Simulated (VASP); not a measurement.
# Au20Br (Br/Au(110)) in VASP: single point with PBE

Aim: the single point of Au20Br (Br/Au(110)) with PBE.

All numbers are computed with VASP 6.6.1; they aren't measurements. Logs are shortened: lines on timing, memory, paths and dates and some standing lists are left out, and cuts for length are marked.

### 1 The cell of the first run

The cell holds a slab with vacuum, 21 atoms: a = 8.160 Å, b = 5.770 Å, c = 25.684 Å, α = 90.00°, β = 90.00°, γ = 90.00°.

### 2 Single point, PBE

File INCAR:

```
ALGO = Normal ; DIPOL = 0.5 0.5 0.477
EDIFF = 1E-7 ; ENCUT = 520
GGA = PE ; IDIPOL = 3
ISIF = 2 ; ISMEAR = -1
KPAR = 4 ; LASPH = T
LCHARG = F ; LDIPOL = T
LREAL = Auto ; LWAVE = F
NBANDS = 130 ; NELM = 100
PREC = Accurate ; SIGMA = 0.1
```

File KPOINTS:

```
k-points
0
Gamma
  4 5 1
```

File POSCAR:

```
Au20Br
1.0
    8.1600000000      0.0000000000      0.0000000000
    0.0000000000      5.7699913344      0.0000000000
    0.0000000000      0.0000000000     25.6839229629
Au Br
20 1
Direct
    0.0000000000      0.0000000000      0.3504137593
    0.2500000000      0.2500000000      0.4065772136
   -0.0091986942      0.0000000000      0.4690742074
    0.2500000000      0.2517774112      0.5214002385
    0.0140372401      0.0000000000      0.5867547801
    0.0000000000      0.5000000000      0.3504137593
    0.2500000000      0.7500000000      0.4065772136
   -0.0132296414      0.5000000000      0.4676444152
    0.2500000000      0.7482225888      0.5214002385
    0.0116930199      0.5000000000      0.5806660306
    0.5000000000      0.0000000000      0.3504137593
    0.7500000000      0.2500000000      0.4065772136
    0.5091986942      0.0000000000      0.4690742074
    0.7500000000      0.2437696367      0.5363213719
    0.4859627599      0.0000000000      0.5867547801
    0.5000000000      0.5000000000      0.3504137593
    0.7500000000      0.7500000000      0.4065772136
    0.5132296414      0.5000000000      0.4676444152
    0.7500000000      0.7562303633      0.5363213719
    0.4883069801      0.5000000000      0.5806660306
    0.2500000000      0.0000000000      0.6577997389
```

Potentials or basis: VASP PAW PBE potentials, release 64 (Au, Br).

Run with:

```
$ cat potpaw_PBE.64/Au/POTCAR potpaw_PBE.64/Br/POTCAR > POTCAR
$ mpirun -np 4 vasp_std > vasp.out
```

OUTCAR:

```text
EDIFF = 1E-7
   ENCUT = 520
   GGA = PE
   ISIF = 2
   ISMEAR = -1
   LASPH = T
   LREAL = Auto
   NELM = 100
   PREC = Accurate

 ion  position               nearest neighbor table
   1  0.000  0.000  0.350-   6 2.88   6 2.88   7 2.88  12 2.88  17 2.88   2 2.88   3 3.05
   2  0.250  0.250  0.407-   7 2.88   7 2.88   1 2.88  11 2.88  16 2.88   6 2.88   4 2.95   3 3.02
                            13 3.02  18 3.03   8 3.03
   3  0.991  0.000  0.469-   8 2.89   8 2.89   9 2.90   4 2.90  17 2.92  12 2.92  19 2.97  14 2.97
                             7 3.02   2 3.02   5 3.03   1 3.05
   4  0.250  0.252  0.521-  10 2.85  20 2.85   9 2.86  13 2.90   3 2.90   9 2.91   8 2.93  18 2.93
                            15 2.94   5 2.94   2 2.95
   5  0.014  0.000  0.587-  21 2.65  19 2.88  14 2.88  10 2.89  10 2.89   9 2.94   4 2.94   3 3.03
[... 18 lines left out ...]
  16  0.500  0.500  0.350-  11 2.88  11 2.88   2 2.88  12 2.88  17 2.88   7 2.88  18 3.01
  17  0.750  0.750  0.407-   8 2.88  18 2.88  12 2.88  12 2.88   6 2.88  16 2.88   1 2.88  11 2.88
                            13 2.92   3 2.92  19 3.33
  18  0.513  0.500  0.468-  12 2.88  17 2.88  13 2.89  13 2.89  20 2.91   9 2.93   4 2.93  14 3.00
                            19 3.00  16 3.01   7 3.03   2 3.03
  19  0.750  0.756  0.536-  14 2.81  10 2.84  20 2.84  15 2.88   5 2.88  14 2.96   3 2.97  13 2.97
                             8 3.00  18 3.00  17 3.33
  20  0.488  0.500  0.581-  14 2.84  19 2.84   4 2.85   9 2.85  15 2.89  15 2.89  18 2.91
  21  0.250  0.000  0.658-   5 2.65  15 2.65

  LATTYP: Found a simple orthorhombic cell.
 ALAT       =     5.7699913344
 B/A-ratio  =     1.4142135624
 C/A-ratio  =     4.4512931605

  Lattice vectors:

 A1 = (   0.0000000000,  -5.7699913344,   0.0000000000)
 A2 = (   8.1600000000,   0.0000000000,   0.0000000000)
 A3 = (   0.0000000000,   0.0000000000,  25.6839229629)

Analysis of symmetry for initial positions (statically):
=====================================================================
 Subroutine PRICEL returns:
 Original cell was already a primitive cell.

 Routine SETGRP: Setting up the symmetry group for a
 simple orthorhombic supercell.

 Subroutine GETGRP returns: Found  4 space group operations
 (whereof  2 operations were pure point group operations)
 out of a pool of  8 trial point group operations.

The static configuration has the point symmetry C_1h.
 The point group associated with its full space group is C_2v.

Analysis of symmetry for dynamics (positions and initial velocities):
=====================================================================
 Subroutine PRICEL returns:
 Original cell was already a primitive cell.

 Routine SETGRP: Setting up the symmetry group for a
 simple orthorhombic supercell.

 Subroutine GETGRP returns: Found  4 space group operations
 (whereof  2 operations were pure point group operations)
 out of a pool of  8 trial point group operations.

The dynamic configuration has the point symmetry C_1h.
 The point group associated with its full space group is C_2v.

 Subroutine INISYM returns: Found  4 space group operations
 (whereof  2 operations are pure point group operations),
 and found     1 'primitive' translations

----------------------------------------------------------------------------------------

                                     Primitive cell

  volume of cell :    1209.2795

  direct lattice vectors                    reciprocal lattice vectors
     8.160000000  0.000000000  0.000000000     0.122549020  0.000000000  0.000000000
     0.000000000  5.769991334  0.000000000     0.000000000  0.173310486  0.000000000
     0.000000000  0.000000000 25.683922963     0.000000000  0.000000000  0.038934862

  length of vectors
     8.160000000  5.769991334 25.683922963     0.122549020  0.173310486  0.038934862

  position of ions in fractional coordinates (direct lattice)
     0.000000000  0.000000000  0.350413759
     0.250000000  0.250000000  0.406577214
     0.990801306  0.000000000  0.469074207
     0.250000000  0.251777411  0.521400239
     0.014037240  0.000000000  0.586754780
     0.000000000  0.500000000  0.350413759
[... 13 lines left out ...]
     0.488306980  0.500000000  0.580666031
     0.250000000  0.000000000  0.657799739

  ion indices of the primitive-cell ions
   primitive index   ion index
                 1           1
                 2           2
                 3           3
                 4           4
                 5           5
                 6           6
[... 13 lines left out ...]
                20          20
                21          21

----------------------------------------------------------------------------------------

 KPOINTS: k-points

Automatic generation of k-mesh.
 Grid dimensions read from file:
 generate k-points for:    4    5    1

 Generating k-lattice:

  Cartesian coordinates                     Fractional coordinates (reciprocal lattice)
     0.030637255  0.000000000  0.000000000     0.250000000  0.000000000  0.000000000
     0.000000000  0.034662097  0.000000000     0.000000000  0.200000000  0.000000000
     0.000000000  0.000000000  0.038934862     0.000000000  0.000000000  1.000000000

  Length of vectors
     0.030637255  0.034662097  0.038934862

  Shift w.r.t. Gamma in fractional coordinates (k-lattice)
     0.000000000  0.000000000  0.000000000

 Subroutine IBZKPT returns following result:
 ===========================================

 Found      9 irreducible k-points:

 Following reciprocal coordinates:
            Coordinates               Weight
  0.000000  0.000000  0.000000      1.000000
  0.250000  0.000000  0.000000      2.000000
  0.500000  0.000000  0.000000      1.000000
  0.000000  0.200000  0.000000      2.000000
  0.250000  0.200000  0.000000      4.000000
  0.500000  0.200000  0.000000      2.000000
  0.000000  0.400000  0.000000      2.000000
  0.250000  0.400000  0.000000      4.000000
  0.500000  0.400000  0.000000      2.000000
   k-points           NKPTS =      9   k-points in BZ     NKDIM =      9   number of bands    NBANDS=    130
   number of dos      NEDOS =    301   number of ions     NIONS =     21
   total plane-waves  NPLWV = 589824
   dimension x,y,z NGX =    64 NGY =   48 NGZ =  192
   dimension x,y,z NGXF=   128 NGYF=   96 NGZF=  384
   ions per type =              20   1
   NGX,Y,Z   is equivalent  to a cutoff of  13.04, 13.83, 12.43 a.u.
   NGXF,Y,Z  is equivalent  to a cutoff of  26.08, 27.66, 24.86 a.u.
 SYSTEM =  unknown system
   PREC   = accura    normal or accurate (medium, high low for compatibility)
   ISTART =      0    job   : 0-new  1-cont  2-samecut
   ICHARG =      2    charge: 1-file 2-atom 10-const
   ISPIN  =      1    spin polarized calculation?
   LNONCOLLINEAR =      F non collinear calculations
   LSORBIT =      F    spin-orbit coupling
   LASPH  =      T    aspherical Exc in radial PAW
   ENCUT  =  520.0 eV  38.22 Ry    6.18 a.u.  15.17 10.73 47.76*2*pi/ulx,y,z
   NELM   =    100;   NELMIN=  2; NELMDL= -5     # of ELM steps
   EDIFF  = 0.1E-06   stopping-criterion for ELM
   LREAL  =      T    real-space projection
   EDIFFG = 0.1E-05   stopping-criterion for IOM
   NSW    =      0    number of steps for IOM
   IBRION =     -1    ionic relax: 0-MD 1-quasi-New 2-CG
   NFREE  =      0    steps in history (QN), initial steepest desc. (CG)
   ISIF   =      2    stress and relaxation
   ISYM   =      2    0-nonsym 1-usesym 2-fastsym
   POTIM  = 0.5000    time-step for ionic-motion
   TEBEG  =    0.0;   TEEND  =   0.0 temperature during run
   PSTRESS=    0.0 pullay stress
   NELECT =     227.0000    total number of electrons
   NUPDOWN=      -1.0000    fix difference up-down
   EMIN   =  10.00;   EMAX   =-10.00  energy-range for DOS
   EFERMI =   0.00;   METHOD = LEGACY
   ISMEAR =    -1;   SIGMA  =   0.10  broadening in eV -4-tet -1-fermi 0-gaus
   EFERMI_NEDOS =   21; number of points for ismear=-14 and -15
   IALGO  =     38    algorithm
   IMIX   =      4    mixing-type and parameters
     AMIX     =   0.40;   BMIX     =  1.00
     AMIX_MAG =   1.60;   BMIX_MAG =  1.00
  volume/ion in A,a.u.               =      57.58       388.60
  Fermi-wavevector in a.u.,A,eV,Ry     =   0.937363  1.771360 11.954755  0.878650
  Thomas-Fermi vector in A             =   2.064467
   LORBIT       =      0    0 simple, 1 ext, 2 COOP (PROOUT), +10 PAW based schemes
   GGA     = PE    functional components
   LHFCALC =     F    Hartree Fock is set to
   AEXX    =    0.0000 exact exchange contribution
   IVDW    =     0    specifies the selected vdW correction
   LEPSILON=     F    determine dielectric tensor
   LRPA    =     F    only Hartree local field effects (RPA)
 non-spin polarized calculation
  energy-cutoff  :      520.00
  volume of cell :     1209.28
 maximum number of plane-waves:     32605
 NGX is ok and might be reduce to    64
   NGX = 31   NGY = 21   NGZ = 95

 dipolmoment           0.000000      0.000000     -0.116569 electrons x Angstroem

 number of electron     227.0000014 magnetization

 dipolmoment           0.000000      0.000000      0.098972 electrons x Angstroem

 Free energy of the ion-electron system (eV)
  ---------------------------------------------------
  ext. energy  EPLUGINS =         0.00000000
  ---------------------------------------------------
  free energy    TOTEN  =       -61.88020224 eV

  energy without entropy =      -61.67267824  energy(sigma->0) =      -61.77644024

 E-fermi :  -0.9546     XC(G=0):  -4.5703

 val. band max:       -0.9840778151   @ k =   0.5000   0.4000   0.0000
 cond. band min:      -0.9176003878   @ k =   0.2500   0.0000   0.0000
 fundamental gap:      0.0664774274
 Fermi energy:        -0.9546109751

 k-point     1 :       0.0000    0.0000    0.0000
  band No.  band energies     occupation
      1     -15.6645      2.00000
      2      -9.5683      2.00000
      3      -8.0551      2.00000
      4      -7.7003      2.00000
      5      -7.6887      2.00000
      6      -7.5604      2.00000
[... 1141 lines left out ...]
    124       1.6497      0.00000
    125       2.2695      0.00000
 [bands above 125 left out]

------------------------ aborting loop because EDIFF is reached ----------------------------------------

 vacuum level on the upper side and lower side of the slab       (xc-potential included)         0.180        -0.194

  FORCE on cell =-STRESS in cart. coord.  units (eV):
  Direction    XX          YY          ZZ          XY          YZ          ZX
  --------------------------------------------------------------------------------------
  -------------------------------------------------------------------------------------
  Total       -5.5386787    -11.6148914     -1.8344196      0.0000000      0.0000000      0.0000000
  in kB       -7.3382089    -15.3885981     -2.4304270      0.0000000      0.0000000      0.0000000
  external PRESSURE =      -8.3857447 kB  Pullay stress =       0.0000000 kB

 VOLUME and BASIS-vectors are now :
 -----------------------------------------------------------------------------
  energy-cutoff  :      520.00
  volume of cell :     1209.28
      direct lattice vectors                 reciprocal lattice vectors
     8.160000000  0.000000000  0.000000000     0.122549020  0.000000000  0.000000000
     0.000000000  5.769991334  0.000000000     0.000000000  0.173310486  0.000000000
     0.000000000  0.000000000 25.683922963     0.000000000  0.000000000  0.038934862

 POSITION                                       TOTAL-FORCE (eV/Angst)
 -----------------------------------------------------------------------------------
      0.00000      0.00000      9.00000         0.005472      0.000000      0.294185
      2.04000      1.44250     10.44250        -0.000000     -0.043608     -0.189182
      8.08494      0.00000     12.04767         0.005373      0.000000     -0.000021
      2.04000      1.45275     13.39160        -0.000000     -0.000780     -0.002103
      0.11454      0.00000     15.07016        -0.008558      0.000000     -0.010132
      0.00000      2.88500      9.00000         0.032756      0.000000      0.181632
[... 13 lines left out ...]
      3.98458      2.88500     14.91378        -0.006899      0.000000     -0.010020
      2.04000      0.00000     16.89488        -0.000000      0.000000      0.004639
 -----------------------------------------------------------------------------------
    total drift:                                0.000000      0.000000     -0.007927

  FREE ENERGIE OF THE ION-ELECTRON SYSTEM (eV)
  ---------------------------------------------------
  free  energy   TOTEN  =       -61.8802022359 eV

  energy  without entropy=      -61.6726782418  energy(sigma->0) =      -61.77644024

 vacuum level on the upper side and lower side of the slab         4.442         4.060
```

Run time: 35 min. Hardware: 4 MPI ranks of Intel Xeon Platinum 8488C (Sapphire Rapids), shared host; peak memory 1.7 GiB.

Results:

```
Free energy   : -61.8802 eV
Largest force : 0.294 eV/Å
```

Forces on the atoms (eV/Å):
```
Au   0.005  0.000  0.294
Au   0.000 -0.044 -0.189
Au   0.005  0.000  0.000
Au   0.000 -0.001 -0.002
Au  -0.009  0.000 -0.010
Au   0.033  0.000  0.182
Au   0.000  0.044 -0.189
Au  -0.003  0.000  0.000
Au   0.000  0.001 -0.002
Au   0.007  0.000 -0.010
Au  -0.005  0.000  0.294
Au   0.000 -0.044 -0.269
Au  -0.005  0.000  0.000
Au   0.000 -0.003  0.003
Au   0.009  0.000 -0.010
Au  -0.033  0.000  0.182
Au   0.000  0.044 -0.269
Au   0.003  0.000  0.000
Au   0.000  0.003  0.003
Au  -0.007  0.000 -0.010
Br   0.000  0.000  0.005
```

Caveat: spin-orbit coupling is left out, which moves the levels of the heavy elements; an odd number of electrons without spin polarisation forces a metal; a magnetic or distorted state may lie lower.
